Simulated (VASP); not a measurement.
# Gd2SO2 (P-3m1) in VASP: electric field gradients with PBEsol

Aim: the electric field gradients of Gd2SO2 with PBEsol.

All numbers are computed with VASP 6.6.1; they aren't measurements. Logs are shortened: lines on timing, memory, paths and dates and some standing lists are left out, and cuts for length are marked.

## 1. The cell of the first run

It takes space group P-3m1 (No. 164, trigonal). The conventional cell has a = 3.818 Å, b = 3.818 Å, c = 6.595 Å, α = 90.00°, β = 90.00°, γ = 120.00°. Within 3.0 Å of Gd (site symmetry 3m) lie 4 O at 2.28 to 2.30 Å and 3 S at 2.88 Å. O (site symmetry 3m) has 4 Gd at 2.28 to 2.30 Å and 3 O at 2.79 Å within 3.0 Å. S (site symmetry -3m) has 6 Gd at 2.88 Å and 6 O at 3.29 Å and 6 S at 3.82 Å within 3.9 Å.

## 2. Electric field gradients, PBEsol, collinear spin, ferromagnetic start

Input file INCAR:

```
PREC = Accurate ; ENCUT = 520
EDIFF = 1E-8 ; ISMEAR = 0
SIGMA = 0.05 ; LREAL = False
LASPH = True ; NELM = 200
ALGO = Normal ; ISIF = 2
LWAVE = False ; LCHARG = False
ISPIN = 2 ; MAGMOM = 7.46 7.46 0 0 0
LORBIT = 11 ; LMAXMIX = 6
GGA = PS ; LEFG = True
NBANDS = 39 ; GGA_COMPAT = False
```

Input file KPOINTS:

```
Automatic mesh
0
Gamma
  8 8 4
```

Input file POSCAR:

```
Gd2SO2
1.0
    3.8179314382      0.0000000000      0.0000000000
   -1.9089657191      3.3064256154      0.0000000000
    0.0000000000      0.0000000000      6.5945727421
Gd O S
2 2 1
Direct
    0.3333333333      0.6666666667      0.2807360057
    0.6666666667      0.3333333333      0.7192639943
    0.3333333333      0.6666666667      0.6294841583
    0.6666666667      0.3333333333      0.3705158417
    0.0000000000      0.0000000000      0.0000000000
```

Potentials or basis: VASP PAW PBE potentials, release 64 (Gd, O, S).

Started as:

```sh
cat potpaw_PBE.64/Gd/POTCAR potpaw_PBE.64/O/POTCAR potpaw_PBE.64/S/POTCAR > POTCAR
mpirun -np 1 vasp_std > vasp.out
```

OUTCAR:

```text
PREC = Accurate
   ENCUT = 520
   EDIFF = 1E-8
   ISMEAR = 0
   LREAL = False
   LASPH = True
   NELM = 200
   ISIF = 2
   ISPIN = 2
   LORBIT = 11
   GGA = PS

 ion  position               nearest neighbor table
   1  0.333  0.667  0.281-   4 2.28   4 2.28   4 2.28   3 2.30   5 2.88   5 2.88   5 2.88
   2  0.667  0.333  0.719-   3 2.28   3 2.28   3 2.28   4 2.30   5 2.88   5 2.88   5 2.88
   3  0.333  0.667  0.629-   2 2.28   2 2.28   2 2.28   1 2.30
   4  0.667  0.333  0.371-   1 2.28   1 2.28   1 2.28   2 2.30
   5  0.000  0.000  0.000-   1 2.88   2 2.88   2 2.88   1 2.88   2 2.88   1 2.88

  LATTYP: Found a hexagonal cell.
 ALAT       =     3.8179314382
 C/A-ratio  =     1.7272632704

  Lattice vectors:

 A1 = (   3.8179314382,   0.0000000000,   0.0000000000)
 A2 = (  -1.9089657191,   3.3064256154,   0.0000000000)
 A3 = (   0.0000000000,   0.0000000000,   6.5945727421)

Analysis of symmetry for initial positions (statically):
=====================================================================
 Subroutine PRICEL returns:
 Original cell was already a primitive cell.

 Routine SETGRP: Setting up the symmetry group for a
 hexagonal supercell.

 Subroutine GETGRP returns: Found 12 space group operations
 (whereof 12 operations were pure point group operations)
 out of a pool of 24 trial point group operations.

The static configuration has the point symmetry D_3d.

Analysis of symmetry for dynamics (positions and initial velocities):
=====================================================================
 Subroutine PRICEL returns:
 Original cell was already a primitive cell.

 Routine SETGRP: Setting up the symmetry group for a
 hexagonal supercell.

 Subroutine GETGRP returns: Found 12 space group operations
 (whereof 12 operations were pure point group operations)
 out of a pool of 24 trial point group operations.

The dynamic configuration has the point symmetry D_3d.

Analysis of structural, dynamic, and magnetic symmetry:
=====================================================================
 Subroutine PRICEL returns:
 Original cell was already a primitive cell.

 Routine SETGRP: Setting up the symmetry group for a
 hexagonal supercell.

 Subroutine GETGRP returns: Found 12 space group operations
 (whereof 12 operations were pure point group operations)
 out of a pool of 24 trial point group operations.

The overall configuration has the point symmetry D_3d.

 Subroutine INISYM returns: Found 12 space group operations
 (whereof 12 operations are pure point group operations),
 and found     1 'primitive' translations

----------------------------------------------------------------------------------------

                                     Primitive cell

  volume of cell :      83.2479

  direct lattice vectors                    reciprocal lattice vectors
     3.817931438  0.000000000  0.000000000     0.261921938  0.151220701  0.000000000
    -1.908965719  3.306425615  0.000000000     0.000000000  0.302441402  0.000000000
     0.000000000  0.000000000  6.594572742     0.000000000  0.000000000  0.151639847

  length of vectors
     3.817931438  3.817931438  6.594572742     0.302441402  0.302441402  0.151639847

  position of ions in fractional coordinates (direct lattice)
     0.333333333  0.666666667  0.280736006
     0.666666667  0.333333333  0.719263994
     0.333333333  0.666666667  0.629484158
     0.666666667  0.333333333  0.370515842
     0.000000000  0.000000000  0.000000000

  ion indices of the primitive-cell ions
   primitive index   ion index
                 1           1
                 2           2
                 3           3
                 4           4
                 5           5

----------------------------------------------------------------------------------------

 KPOINTS: Automatic mesh

Automatic generation of k-mesh.
 Grid dimensions read from file:
 generate k-points for:    8    8    4

 Generating k-lattice:

  Cartesian coordinates                     Fractional coordinates (reciprocal lattice)
     0.032740242  0.018902588  0.000000000     0.125000000  0.000000000  0.000000000
     0.000000000  0.037805175  0.000000000     0.000000000  0.125000000  0.000000000
     0.000000000  0.000000000  0.037909962     0.000000000  0.000000000  0.250000000

  Length of vectors
     0.037805175  0.037805175  0.037909962

  Shift w.r.t. Gamma in fractional coordinates (k-lattice)
     0.000000000  0.000000000  0.000000000

[... 42 lines left out ...]
   ISTART =      0    job   : 0-new  1-cont  2-samecut
   ICHARG =      2    charge: 1-file 2-atom 10-const
   ISPIN  =      2    spin polarized calculation?
   LNONCOLLINEAR =      F non collinear calculations
   LSORBIT =      F    spin-orbit coupling
   LASPH  =      T    aspherical Exc in radial PAW
   ENCUT  =  520.0 eV  38.22 Ry    6.18 a.u.   7.10  7.10 12.26*2*pi/ulx,y,z
   NELM   =    200;   NELMIN=  2; NELMDL= -5     # of ELM steps
   EDIFF  = 0.1E-07   stopping-criterion for ELM
   LREAL  =      F    real-space projection
   EDIFFG = 0.1E-06   stopping-criterion for IOM
   NSW    =      0    number of steps for IOM
   IBRION =     -1    ionic relax: 0-MD 1-quasi-New 2-CG
   NFREE  =      0    steps in history (QN), initial steepest desc. (CG)
   ISIF   =      2    stress and relaxation
   ISYM   =      2    0-nonsym 1-usesym 2-fastsym
   POTIM  = 0.5000    time-step for ionic-motion
   TEBEG  =    0.0;   TEEND  =   0.0 temperature during run
   PSTRESS=    0.0 pullay stress
   NELECT =      54.0000    total number of electrons
   NUPDOWN=      -1.0000    fix difference up-down
   EMIN   =  10.00;   EMAX   =-10.00  energy-range for DOS
   EFERMI =   0.00;   METHOD = LEGACY
   ISMEAR =     0;   SIGMA  =   0.05  broadening in eV -4-tet -1-fermi 0-gaus
   EFERMI_NEDOS =   21; number of points for ismear=-14 and -15
   IALGO  =     38    algorithm
   IMIX   =      4    mixing-type and parameters
     AMIX     =   0.40;   BMIX     =  1.00
     AMIX_MAG =   1.60;   BMIX_MAG =  1.00
  volume/ion in A,a.u.               =      16.65       112.36
  Fermi-wavevector in a.u.,A,eV,Ry     =   1.417147  2.678020 27.324657  2.008306
  Thomas-Fermi vector in A             =   2.538408
   LORBIT       =     11    0 simple, 1 ext, 2 COOP (PROOUT), +10 PAW based schemes
   GGA     = PS    functional components
   LHFCALC =     F    Hartree Fock is set to
   AEXX    =    0.0000 exact exchange contribution
   IVDW    =     0    specifies the selected vdW correction
   LEPSILON=     F    determine dielectric tensor
   LRPA    =     F    only Hartree local field effects (RPA)
 spin polarized calculation
 Gauss-broadening in eV      SIGMA  =   0.05
  energy-cutoff  :      520.00
  volume of cell :       83.25
 maximum number of plane-waves:      2261
   NGX = 15   NGY = 15   NGZ = 25

 number of electron      53.9999995 magnetization      14.0000011

 Free energy of the ion-electron system (eV)
  ---------------------------------------------------
  ext. energy  EPLUGINS =         0.00000000
  ---------------------------------------------------
  free energy    TOTEN  =       -54.98476133 eV

  energy without entropy =      -54.98476133  energy(sigma->0) =      -54.98476133

 E-fermi :   3.3872     XC(G=0): -11.0842

 val. band max:        3.1270102226   @ k =   0.0000   0.0000   0.5000
 cond. band min:       5.1251898134   @ k =   0.0000   0.0000   0.0000
 fundamental gap:      1.9981795908
 Fermi energy:         3.3871946523

 spin component 1

 k-point     1 :       0.0000    0.0000    0.0000
  band No.  band energies     occupation
      1     -40.0808      1.00000
      2     -40.0369      1.00000
      3     -18.2842      1.00000
      4     -17.4256      1.00000
      5     -17.4256      1.00000
      6     -17.3378      1.00000
[... 997 lines left out ...]
     38       8.6693      0.00000
     39       9.1692      0.00000

 [... further k-points ...]

 spin component 2

 k-point     1 :       0.0000    0.0000    0.0000
  band No.  band energies     occupation
      1     -37.0130      1.00000
      2     -36.9524      1.00000
      3     -16.6878      1.00000
      4     -15.2682      1.00000
      5     -15.2682      1.00000
      6     -15.1676      1.00000
[... 997 lines left out ...]
     38       9.4379      0.00000
     39       9.9826      0.00000

 [... further k-points ...]

------------------------ aborting loop because EDIFF is reached ----------------------------------------

  FORCE on cell =-STRESS in cart. coord.  units (eV):
  Direction    XX          YY          ZZ          XY          YZ          ZX
  --------------------------------------------------------------------------------------
  -------------------------------------------------------------------------------------
  Total        0.1088041      0.1088041      0.0943342      0.0000000      0.0000000     -0.0000000
  in kB        2.0940275      2.0940275      1.8155419      0.0000000      0.0000000     -0.0000000
  external PRESSURE =       2.0011989 kB  Pullay stress =       0.0000000 kB

 VOLUME and BASIS-vectors are now :
 -----------------------------------------------------------------------------
  energy-cutoff  :      520.00
  volume of cell :       83.25
      direct lattice vectors                 reciprocal lattice vectors
     3.817931438  0.000000000  0.000000000     0.261921938  0.151220701  0.000000000
    -1.908965719  3.306425615  0.000000000     0.000000000  0.302441402  0.000000000
     0.000000000  0.000000000  6.594572742     0.000000000  0.000000000  0.151639847

 POSITION                                       TOTAL-FORCE (eV/Angst)
 -----------------------------------------------------------------------------------
     -0.00000      2.20428      1.85133         0.000000     -0.000000     -0.037621
      1.90897      1.10214      4.74324        -0.000000      0.000000      0.037621
     -0.00000      2.20428      4.15118        -0.000000     -0.000000      0.004777
      1.90897      1.10214      2.44339         0.000000      0.000000     -0.004777
      0.00000      0.00000      0.00000        -0.000000      0.000000      0.000000
 -----------------------------------------------------------------------------------
    total drift:                                0.000000     -0.000000     -0.000000

  FREE ENERGIE OF THE ION-ELECTRON SYSTEM (eV)
  ---------------------------------------------------
  free  energy   TOTEN  =       -54.9847613329 eV

  energy  without entropy=      -54.9847613329  energy(sigma->0) =      -54.98476133

 Electric field gradients (V/A^2)
---------------------------------------------------------------------
 ion       V_xx      V_yy      V_zz      V_xy      V_xz      V_yz
---------------------------------------------------------------------
   1      -9.939    -9.938    19.877     0.001     0.000    -0.000
   2      -9.939    -9.938    19.877     0.001     0.000    -0.000
   3       5.792     5.791   -11.583    -0.000    -0.000     0.000
   4       5.792     5.791   -11.583    -0.000    -0.000     0.000
   5      -5.932    -5.931    11.863     0.000    -0.000     0.000
---------------------------------------------------------------------

 Electric field gradients after diagonalization (V/A^2)
 (convention: |V_zz| > |V_xx| > |V_yy|)
----------------------------------------------------------------------
 ion       V_xx      V_yy      V_zz     asymmetry (V_yy - V_xx)/ V_zz
----------------------------------------------------------------------
   1      -9.939    -9.938    19.877       0.000
   2      -9.939    -9.938    19.877       0.000
   3       5.792     5.791   -11.583       0.000
   4       5.792     5.791   -11.583       0.000
   5      -5.932    -5.931    11.863       0.000
----------------------------------------------------------------------

           NMR quadrupolar parameters

 Cq : quadrupolar parameter    Cq=e*Q*V_zz/h
 eta: asymmetry parameters     (V_yy - V_xx)/ V_zz
 Q  : nuclear electric quadrupole moment in mb (millibarn)
----------------------------------------------------------------------
 ion       Cq(MHz)       eta       Q (mb)
----------------------------------------------------------------------
   1       0.048       0.000       1.000
   2       0.048       0.000       1.000
   3      -0.028       0.000       1.000
   4      -0.028       0.000       1.000
   5       0.029       0.000       1.000
----------------------------------------------------------------------

 total charge

# of ion       s       p       d       f       tot
--------------------------------------------------
    1        2.026   5.638   0.492   7.032  15.189
    2        2.026   5.638   0.492   7.032  15.189
    3        1.558   3.465   0.000   0.000   5.023
    4        1.558   3.465   0.000   0.000   5.023
    5        1.311   2.469   0.000   0.000   3.779
--------------------------------------------------
tot          8.480  20.673   0.985  14.065  44.203

 magnetization (x)

# of ion       s       p       d       f       tot
--------------------------------------------------
    1       -0.004  -0.075   0.044   6.812   6.777
    2       -0.004  -0.075   0.044   6.812   6.777
    3       -0.002   0.003   0.000   0.000   0.001
    4       -0.002   0.003   0.000   0.000   0.001
    5       -0.001   0.001   0.000   0.000  -0.001
--------------------------------------------------
tot         -0.014  -0.142   0.088  13.625  13.557
```

It took 30 min on 1 thread of Intel Xeon 8259CL, shared host; peak memory 0.36 GiB.

Results:

```yaml
Free_energy: -54.9848 eV
Pressure: 0.2 GPa
Largest_force: 0.038 eV/Å
Band_gap_on_the_k_mesh: 2.00 eV (least direct gap 2.11 eV)
Net_moment: 14.00 μB per cell
Site_moments: Gd +6.78; O +0.00; S -0.00 μB
Largest_electric_field_gradient_by_atom: Gd +19.9; O -11.6; S +11.9 V/Å²
Valence_electrons_inside_the_program's_atomic_spheres: Gd 15.19; O 5.02; S 3.78
```

Forces on the atoms (eV/Å):
```
Gd   0.000  0.000 -0.038
Gd   0.000  0.000  0.038
O    0.000  0.000  0.005
O    0.000  0.000 -0.005
S    0.000  0.000  0.000
```

Levels at points of the mesh, in eV from the valence-band top:
Spin up:
| k point | band 31 | band 32 | band 33 | band 34 | band 35 | band 36 | band 37 | band 38 |
| --- | --- | --- | --- | --- | --- | --- | --- | --- |
| (0.00, 0.00, 0.00) | -2.12 | -0.31 | -0.12 | -0.12 | 3.05 | 3.95 | 3.95 | 4.58 |
| (0.50, 0.00, 0.00) | -1.48 | -1.37 | -0.97 | -0.95 | 3.08 | 5.00 | 5.47 | 5.55 |
| (0.00, 0.00, 0.50) | -1.41 | -1.36 | 0.00 | 0.00 | 3.57 | 4.47 | 4.47 | 4.77 |
| (0.50, 0.00, 0.50) | -1.47 | -1.40 | -1.11 | -0.90 | 3.98 | 4.03 | 5.06 | 5.78 |
Spin down:
| k point | band 16 | band 17 | band 18 | band 19 | band 20 | band 21 | band 22 | band 23 | band 24 | band 25 |
| --- | --- | --- | --- | --- | --- | --- | --- | --- | --- | --- |
| (0.00, 0.00, 0.00) | -3.17 | -3.17 | -0.67 | -0.44 | -0.44 | 2.00 | 2.51 | 2.51 | 2.52 | 2.54 |
| (0.50, 0.00, 0.00) | -2.43 | -1.97 | -1.81 | -1.31 | -1.11 | 2.22 | 2.38 | 2.48 | 2.56 | 2.57 |
| (0.00, 0.00, 0.50) | -3.02 | -1.96 | -1.88 | -0.37 | -0.37 | 2.28 | 2.35 | 2.51 | 2.51 | 2.61 |
| (0.50, 0.00, 0.50) | -2.50 | -1.83 | -1.80 | -1.19 | -1.14 | 2.30 | 2.37 | 2.47 | 2.54 | 2.58 |

Electric field gradients, principal values (V/Å²):
| atom | least | middle | greatest (by size) |
| --- | --- | --- | --- |
| 1 Gd | -9.938 | -9.939 | 19.877 |
| 2 Gd | -9.938 | -9.939 | 19.877 |
| 3 O | 5.791 | 5.792 | -11.583 |
| 4 O | 5.791 | 5.792 | -11.583 |
| 5 S | -5.931 | -5.932 | 11.863 |

Caveat: without QUAD_EFG the Cq values of the log hold for a quadrupole moment of 1 mb, not for the nuclei; the PAW data sets were made with another functional, which shifts forces and pressure a little; spin-orbit coupling is left out, which moves the levels of the heavy elements; semilocal functionals describe open f shells poorly, which spoils levels, moments and volumes.
